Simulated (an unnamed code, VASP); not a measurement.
# Cross-check of SnS2 (1T-SnS2 bilayer, AA) between VASP and the unnamed code, part 2 of 2

One calculation is typed for both programs; each brings its own data sets. How far apart do they land? Of the first pair: The structure shown is the start of the unnamed-code relaxation below; VASP solves that cell, so the two are compared at the walk's first step.

VASP 6.6.1 and the unnamed code.

So far: Set-up; the unnamed code: relaxation, PBE with D3(BJ); VASP: single point, PBE with D3(BJ), start cell, pair 1.

## 3. VASP: single point, PBE with D3(BJ), start cell, pair 1 (continued)

Level of this step: PBE with D3(BJ); plane waves and PAW (S, Sn_d) (VASP).

Numbers of over 12 decimals in the logs are rounded to 6 here.

Parts of OUTCAR (step 3):

```text
ion  position               nearest neighbor table
   1  0.667  0.333  0.425-   5 2.32   5 2.32   5 2.32
   2  0.333  0.667  0.466-   5 2.32   5 2.32   5 2.32
   3  0.667  0.333  0.534-   6 2.32   6 2.32   6 2.32
   4  0.333  0.667  0.575-   6 2.32   6 2.32   6 2.32
   5  0.000  0.000  0.446-   1 2.32   1 2.32   1 2.32   2 2.32   2 2.32   2 2.32
   6  0.000  0.000  0.554-   3 2.32   3 2.32   3 2.32   4 2.32   4 2.32   4 2.32

  LATTYP: Found a hexagonal cell.
 ALAT       =     3.7000000000
 C/A-ratio  =    11.9541443243

 Subroutine GETGRP returns: Found 12 space group operations
 (whereof 12 operations were pure point group operations)

The static configuration has the point symmetry D_3d.

 Found     19 irreducible k-points:

   k-points           NKPTS =     19   k-points in BZ     NKDIM =     19   number of bands    NBANDS=     32

   dimension x,y,z NGX =    24 NGY =   24 NGZ =  294
   dimension x,y,z NGXF=    48 NGYF=   48 NGZF=  588

   ENCUT  =  400.0 eV  29.40 Ry    5.42 a.u.   6.03  6.03 72.13*2*pi/ulx,y,z

   NELECT =      52.0000    total number of electrons

 k-points in reciprocal lattice and weights: Automatic mesh
   0.00000000  0.00000000  0.00000000       0.007
   0.08333333  0.00000000  0.00000000       0.042
   0.16666667  0.00000000  0.00000000       0.042
   0.25000000  0.00000000  0.00000000       0.042
   0.33333333  0.00000000  0.00000000       0.042
   0.41666667  0.00000000  0.00000000       0.042
   0.50000000  0.00000000  0.00000000       0.021
   0.08333333  0.08333333  0.00000000       0.042
   0.16666667  0.08333333  0.00000000       0.083
[...]
0.33333333  0.25000000  0.00000000       0.083
   0.33333333  0.33333333  0.00000000       0.014

 dipolmoment           0.000000      0.000000      0.000007 electrons x Angstroem

 average (electrostatic) potential at core
       1 -93.9593       2 -93.9595       3 -93.9595       4 -93.9592       5-109.9375
       6-109.9374

 E-fermi :  -2.1495

 k-point     1 :       0.0000    0.0000    0.0000
  band No.  band energies     occupation
    ...
     22      -5.4403      2.00000
     23      -5.3818      2.00000
     24      -5.3818      2.00000
     25      -4.7317      2.00000
     26      -4.0197      2.00000
     27      -1.5237      0.00001
     28      -1.2113      0.00000
     29       0.4822      0.00000
     30       0.5360      0.00000
     31       1.3659      0.00000
    ...

 k-point     2 :       0.0833    0.0000    0.0000
  band No.  band energies     occupation
    ...
     22      -5.2074      2.00000
     23      -4.8462      2.00000
     24      -4.7992      2.00000
     25      -4.1384      2.00000
     26      -3.5956      2.00000
     27      -1.0148      0.00000
     28      -0.8392      0.00000
     29       0.5231      0.00000
     30       0.5629      0.00000
     31       1.4062      0.00000
    ...

 k-point     3 :       0.1667    0.0000    0.0000
  band No.  band energies     occupation
    ...
     22      -5.1536      2.00000
     23      -4.2851      2.00000
     24      -4.2040      2.00000
     25      -3.6602      2.00000
     26      -3.1290      2.00000
     27      -0.4266      0.00000
     28      -0.3460      0.00000
     29       0.5752      0.00000
     30       0.7751      0.00000
     31       1.7987      0.00000
    ...

 Edisp (eV)   -1.88775

  Total      36.22189    36.22189    21.96076    -0.00000     0.00000     0.00000
  in kB     110.66936   110.66936    67.09707    -0.00000     0.00000     0.00000
  external pressure =       96.15 kB  Pullay stress =        0.00 kB

  energy-cutoff  :      400.00
  volume of cell :      524.39
      direct lattice vectors                 reciprocal lattice vectors
     3.700000000  0.000000000  0.000000000     0.270270270  0.156040613  0.000000000
    -1.850000000  3.204294000  0.000000000     0.000000000  0.312081226  0.000000000
     0.000000000  0.000000000 44.230334000     0.000000000  0.000000000  0.022608918

 POSITION                                       TOTAL-FORCE (eV/Angst)
 -----------------------------------------------------------------------------------
      1.85000      1.06810     18.80000        -0.000000      0.000000     -6.098031
     -0.00000      2.13620     20.61517         0.000000      0.000000      6.048773
      1.85000      1.06810     23.61517        -0.000000     -0.000000     -6.048773
     -0.00000      2.13620     25.43033         0.000000      0.000000      6.098031
      0.00000      0.00000     19.70758        -0.000000      0.000000      0.055967
      0.00000      0.00000     24.52275         0.000000      0.000000     -0.055967
 -----------------------------------------------------------------------------------
    total drift:                                0.000000     -0.000000      0.001226

  FREE ENERGIE OF THE ION-ELECTRON SYSTEM (eV)
  ---------------------------------------------------
  free  energy   TOTEN  =       -21.0055936541 eV

  energy  without entropy=      -21.0055935766  energy(sigma->0) =      -21.00559362

 vacuum level on the upper side and lower side of the slab         2.838         2.838

 total charge
# of ion       s       p       d       tot
------------------------------------------
    1        1.361   2.536   0.000   3.897
    2        1.362   2.537   0.000   3.899
    3        1.362   2.537   0.000   3.899
    4        1.361   2.536   0.000   3.897
    5        1.025   1.411  10.378  12.814
    6        1.025   1.411  10.378  12.814
--------------------------------------------------
tot          7.495  12.969  20.757  41.221

[... 3 further parts left out ...]
```

## 4. Comparison

Known differences besides the potentials themselves: the unnamed code cuts the interaction across the vacuum, VASP repeats the sheet with a dipole correction (LDIPOL); the cutoff is 420 eV in the unnamed code and 400 eV in VASP. Total energies have different zeros and are not compared.

Forces (eV/Å; atoms numbered as in POSCAR):

```
atom       unnamed x, y, z          VASP x, y, z
  S1  0.000, 0.000, -6.120  0.000, 0.000, -6.098
  S2   0.000, 0.000, 6.071   0.000, 0.000, 6.049
  S3  0.000, 0.000, -6.071  0.000, 0.000, -6.049
  S4   0.000, 0.000, 6.120   0.000, 0.000, 6.098
 Sn5   0.000, 0.000, 0.057   0.000, 0.000, 0.056
 Sn6  0.000, 0.000, -0.057  0.000, 0.000, -0.056
```

The forces differ by 10 meV/Å r.m.s., which is 0.4 % of the r.m.s. force of 2.863 eV/Å (both taken over all components). Where the cell holds vacuum, a pressure given here is an average over it and none of the material.

## 5. The unnamed code: relaxation, PBE with D3(BJ)

This run makes the geometry at which the two programs are then compared.

The structure compared here is the end of the unnamed-code relaxation.

This is the run of step 2 again, met here at its other cell.

## 6. VASP: single point, PBE with D3(BJ), relaxed cell, pair 2

The same cell, functional, mesh and smearing now go to VASP, with its own data sets.

INCAR

```
SYSTEM = SnS2
PREC = Accurate
ENCUT = 400
EDIFF = 1E-06
NELM = 120
ISMEAR = -1
SIGMA = 0.05
LREAL = .FALSE.
ALGO = Normal
GGA = PE
IVDW = 12
NBANDS = 32
LORBIT = 11
LWAVE = .FALSE.
LCHARG = .FALSE.
ISIF = 2
LDIPOL = .TRUE.
IDIPOL = 3
DIPOL = 0.5 0.5 0.5
LVHAR = .TRUE.
LASPH = .TRUE.
GGA_COMPAT = .FALSE.
EFERMI = MIDGAP
NELMDL = -8
KPAR = 2
```

POSCAR

```
SnS2
1.0
    3.6672631248      0.0000000000      0.0000000000
   -1.8336315624      3.1759430284      0.0000000000
    0.0000000000      0.0000000000     44.2303336865
S Sn
4 2
Direct
    0.6666666667      0.3333333333      0.4007703959
    0.3333333333      0.6666666667      0.4677510140
    0.6666666667      0.3333333333      0.5322489860
    0.3333333333      0.6666666667      0.5992296041
    0.0000000000      0.0000000000      0.4342876085
    0.0000000000      0.0000000000      0.5657123915
```

KPOINTS

```
Automatic mesh
0
Gamma
12 12 1
0 0 0
```

Potentials, in the order of the species: S and Sn_d (PBE family, release 64).

Run with:

```
mpirun -np 2 vasp_std
```

Output:

```text
[... set-up lines as in an earlier step ...]
 entering main loop
       N       E                     dE             d eps       ncg     rms          rms(c)
DAV:   1     0.397802478821E+03    0.39780E+03   -0.19942E+04  1512   0.110E+03
DAV:   2     0.269159871048E+02   -0.37089E+03   -0.36488E+03  1608   0.273E+02
DAV:   3    -0.250498623574E+02   -0.51966E+02   -0.51150E+02  1416   0.123E+02
DAV:   4    -0.273043407344E+02   -0.22545E+01   -0.22410E+01  1624   0.296E+01
[...]
DAV:  25    -0.263602790023E+02   -0.18164E-05   -0.17785E-08  1000   0.491E-04    0.419E-04
DAV:  26    -0.263602800832E+02   -0.10809E-05   -0.16330E-08   984   0.377E-04    0.363E-04
DAV:  27    -0.263602806090E+02   -0.52581E-06   -0.76599E-09   952   0.301E-04
   1 F= -.28027499E+02 E0= -.28027499E+02  d E =-.581031E-07
```

Hardware: 2 MPI ranks of Intel Xeon Platinum 8259CL at 2.50GHz (Skylake/Cascade Lake), shared host.

From OUTCAR (step 6):

```text
 Edisp (eV)   -1.66722

  Total      -0.11471    -0.11471    -0.06997     0.00000     0.00000    -0.00000
  in kB      -0.35677    -0.35677    -0.21761     0.00000     0.00000    -0.00000
  external pressure =       -0.31 kB  Pullay stress =        0.00 kB

 POSITION                                       TOTAL-FORCE (eV/Angst)
 -----------------------------------------------------------------------------------
      1.83363      1.05865     17.72621        -0.000000     -0.000000      0.003841
     -0.00000      2.11730     20.68878        -0.000000      0.000000     -0.005259
      1.83363      1.05865     23.54155        -0.000000     -0.000000      0.005259
     -0.00000      2.11730     26.50413         0.000000      0.000000     -0.003841
      0.00000      0.00000     19.20869         0.000000     -0.000000     -0.000311
      0.00000      0.00000     25.02165         0.000000      0.000000      0.000311
 -----------------------------------------------------------------------------------
    total drift:                                0.000000     -0.000000      0.000000

  FREE ENERGIE OF THE ION-ELECTRON SYSTEM (eV)
  ---------------------------------------------------
  free  energy   TOTEN  =       -28.0274992649 eV

  energy  without entropy=      -28.0274992068  energy(sigma->0) =      -28.02749924

[... 1 part as in an earlier step ...]

[... 2 further parts left out ...]
[key lines of the parts left out:]
E-fermi :  -2.9440
```

## 7. Differences

Compared:

```
              quantity  unnamed  VASP  difference
gap on the k mesh (eV)   1.518  1.515      +0.002
```

The largest component of a force difference here is 6 meV/Å. A gap on the mesh is an upper bound, since the band edges may lie between its points. Where the cell holds vacuum, a pressure given here is an average over it and none of the material.

## 8. Results

```json
{"r.m.s. force difference (single point, PBE with D3(BJ), start cell, pair 1)": "0.36 % of the r.m.s. force", "difference in gap on the k mesh (single point, PBE with D3(BJ), relaxed cell, pair 2)": "0.0024 eV"}
```

The r.m.s. force difference is 0.36 % of the r.m.s. force (single point, PBE with D3(BJ), start cell, pair 1), within the 3 % picked in this series as the mark of a large difference. How closely two codes agree says nothing of how well the functional describes the real material.

[Lines on the potential files, build, host, timing and source positions are cut from VASP's logs without a mark.]

[Logs are printed without paths, hosts, clocks, repeated set-up lines and the standing remarks that a program may print on its own settings, such as how far it seeks lower states.]

[Hosts, paths, dates, database ids (printed as entryN), source tags and the programs' standing remarks are cut or masked in the printed files.]

[VASP runs that did not converge can be left out without a line of their own.]
